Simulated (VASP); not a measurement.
Here is the system:

```yaml
crystal:
  lattice:
    - [2.19221, -3.79702, 0.00000]
    - [2.19221, 3.79702, 0.00000]
    - [0.00000, 0.00000, 7.13745]
  atoms:
    - { symbol: Cd, position: [0.66667, 0.33333, 0.50010] }
    - { symbol: Cd, position: [0.33333, 0.66667, 0.00010] }
    - { symbol: Se, position: [0.66667, 0.33333, 0.87590] }
    - { symbol: Se, position: [0.33333, 0.66667, 0.37590] }
```

Calculation: PBE GGA, VASP's PBE PAW potentials (set 64) (plane waves; VASP 6.6.1). Numerical set-up: 480 eV cut-off, 12×12×6 Γ-centred mesh, Gaussian smearing of 0.050 eV, potentials Cd Se.

Each row applies one change to this cell, which was relaxed at other settings and keeps the small stress of the first row; at a fixed cut-off the stress holds a Pulay part, so it need not integrate to ΔE exactly. Stress is in GPa, positive when the cell is compressed; gaps are those on the k-mesh, and 0.00 means metallic.

```csv
change,ΔE (meV/atom),σxx,σyy,σzz,"largest shear component, with its sign (GPa)",gap (eV)
none,0.0,0.23,0.23,0.44,0.00,0.55
biaxial strain of +0.5 % in the xy plane with the ions relaxed,-0.1,-0.26,-0.26,0.08,0.00,0.53
biaxial strain of -0.5 % in the xy plane with the ions relaxed,1.0,0.80,0.80,0.72,0.00,0.56
biaxial strain of +1.0 % in the xy plane with the ions relaxed,0.8,-0.75,-0.75,-0.22,0.00,0.51
biaxial strain of -1.0 % in the xy plane with the ions relaxed,___,___,___,___,___,___
biaxial strain of +1.5 % in the xy plane with the ions relaxed,2.6,-1.23,-1.23,-0.48,0.00,0.48
biaxial strain of -1.5 % in the xy plane with the ions relaxed,6.1,1.96,1.96,1.44,0.00,0.59
biaxial strain of +2.0 % in the xy plane with the ions relaxed,5.3,-1.68,-1.68,-0.73,0.00,0.45
biaxial strain of -2.0 % in the xy plane with the ions relaxed,10.3,2.56,2.56,1.85,0.00,0.60
biaxial strain of +2.5 % in the xy plane with the ions relaxed,8.8,-2.10,-2.10,-0.99,0.00,0.42
biaxial strain of -2.5 % in the xy plane with the ions relaxed,___,___,___,___,___,___
biaxial strain of +3.0 % in the xy plane with the ions relaxed,13.1,-2.50,-2.50,-1.21,0.00,0.39
biaxial strain of -3.0 % in the xy plane with the ions relaxed,21.9,3.85,3.85,2.77,0.00,0.62
```

Question: Fill in the missing entries.

Answer: 
- biaxial strain of -1.0 % in the xy plane with the ions relaxed, ΔE (meV/atom): 3.1
- biaxial strain of -1.0 % in the xy plane with the ions relaxed, σxx: 1.37
- biaxial strain of -1.0 % in the xy plane with the ions relaxed, σyy: 1.37
- biaxial strain of -1.0 % in the xy plane with the ions relaxed, σzz: 1.07
- biaxial strain of -1.0 % in the xy plane with the ions relaxed, largest shear component, with its sign (GPa): 0.00
- biaxial strain of -1.0 % in the xy plane with the ions relaxed, gap (eV): 0.58
- biaxial strain of -2.5 % in the xy plane with the ions relaxed, ΔE (meV/atom): 15.5
- biaxial strain of -2.5 % in the xy plane with the ions relaxed, σxx: 3.19
- biaxial strain of -2.5 % in the xy plane with the ions relaxed, σyy: 3.19
- biaxial strain of -2.5 % in the xy plane with the ions relaxed, σzz: 2.30
- biaxial strain of -2.5 % in the xy plane with the ions relaxed, largest shear component, with its sign (GPa): 0.00
- biaxial strain of -2.5 % in the xy plane with the ions relaxed, gap (eV): 0.61

Failed runs are left out, and for metals the shear rows, which the mesh's noise covers.

The compound is CdSe in the wurtzite structure.
